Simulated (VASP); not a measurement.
A cell of TlCl (CsCl type) near equilibrium:

```
TlCl
1.0
    3.89326     0.00000     0.00000
    0.00000     3.89326     0.00000
    0.00000     0.00000     3.89326
Tl Cl
1 1
Direct
  0.00000   0.00000   0.00000
  0.50000   0.50000   0.50000
```

The numbers are results of PBE GGA, VASP's PBE PAW potentials (set 64) (plane waves; VASP), not measurements.

Unless said otherwise, spin-orbit coupling is left out, though it shifts the bands of the heavy elements here.

```json
[
 {"run": "as it is", "ΔE (meV/atom)": "0.0", "σxx": "0.05", "σyy": "0.05", "σzz": "0.05", "largest shear component, with its sign (GPa)": "0.00", "gap (eV)": "2.19"},
 {"run": "after one change", "ΔE (meV/atom)": "0.2", "σxx": "-0.08", "σyy": "-0.08", "σzz": "-0.35", "largest shear component, with its sign (GPa)": "0.00", "gap (eV)": "2.18"}
]
```
Stress is in GPa, positive when the cell is compressed; gaps are those on the k-mesh, and 0.00 means metallic.

**Question.** What was changed between the two runs?
(A) uniaxial strain of -3.0 % along y
(B) uniaxial strain of +1.0 % along z
(C) isotropic strain of -4.0 %
(D) isotropic strain of -1.5 %

**Answer.** B, uniaxial strain of +1.0 % along z

The compound is TlCl in the CsCl type structure.
